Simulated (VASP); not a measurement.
These are optB86b-vdW, VASP's PBE PAW potentials (set 64) (plane waves; VASP) values and carry that method's errors. For the first row: Run with 520 eV cut-off, 12×12×12 Γ-centred mesh, first-order Methfessel-Paxton smearing of 0.10 eV, potentials Ti_sv Co.

```
system            energy (eV/atom)
----------------  ----------------
TiCo (CsCl type)           -5.2593
Ti (hcp)                   -5.0379
Co (hcp)                   -4.6579
```

The references are the elements' solids at the same level; no temperature or zero-point terms are added.

### Question
What is the formation energy per atom of TiCo?

### Answer
The references average (1×(-5.0379) + 1×(-4.6579))/2 = -4.8479 eV, so the formation energy is -5.2593 − (-4.8479) = -0.411 eV/atom.
